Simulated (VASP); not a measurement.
A run of VASP 6.6.1 is set up as follows.

The input INCAR:

```
SYSTEM = NaBiH3
PREC = Accurate
ENCUT = 520
EDIFF = 1E-6
ISMEAR = -1
SIGMA = 0.05
LREAL = .False.
LASPH = .True.
NELM = 60
ALGO = Fast
ISIF = 2
LWAVE = .False.
LCHARG = .True.
GGA = PE
LELF = .True.
LVHAR = .True.
NBANDS = 20
```

KPOINTS

```
Automatic mesh
0
Gamma
  4 4 4
  0 0 0
```

The input POSCAR:

```
NaBiH3
1.0
    3.7954440000      0.0000000000      0.0000000000
    0.0000000000      3.7954440000      0.0000000000
    0.0000000000      0.0000000000      3.7954440000
Na Bi H
1 1 3
Direct
    0.4936218266      0.5038878192      0.5074399728
    0.0014606987     -0.0006647444     -0.0002010305
   -0.0286448700      0.0307431752      0.4835468525
    0.5060656935     -0.0284522707     -0.0386784787
   -0.0375410624      0.5219175938     -0.0356408894
```

Potentials or basis: VASP PAW PBE potentials, release 64 (Na_pv, Bi_d, H).

The run is started by

```bash
$ cat potpaw_PBE.64/Na_pv/POTCAR potpaw_PBE.64/Bi_d/POTCAR potpaw_PBE.64/H/POTCAR > POTCAR
$ mpirun -np 1 vasp_std > vasp.out
```

**Question.** What does it give for the largest force?

**Answer.** 0.774 eV/Å.

**Question.** What does it give for the pressure?

**Answer.** 34.6 GPa.

**Question.** Estimate the band gap on the k mesh.

**Answer.** None (metal or under the smearing width).

Forces in eV/Å, atoms in the order of the input:
```
Na   0.068 -0.058  0.020
Bi   0.051  0.648 -0.420
H   -0.186  0.040  0.627
H    0.234 -0.194 -0.117
H   -0.168 -0.435 -0.110
```

Caveat: the k mesh is coarse (spacing up to 0.41 Å⁻¹), so the values aren't converged; the pressure on the cell as given is tens of GPa; spin-orbit coupling is left out, which moves the levels of the heavy elements.

The PBE single point behind this (5 atoms in its input) needed 16 s of wall time on one MPI rank of Intel Xeon 6975P-C (Granite Rapids). The host was shared with other jobs.
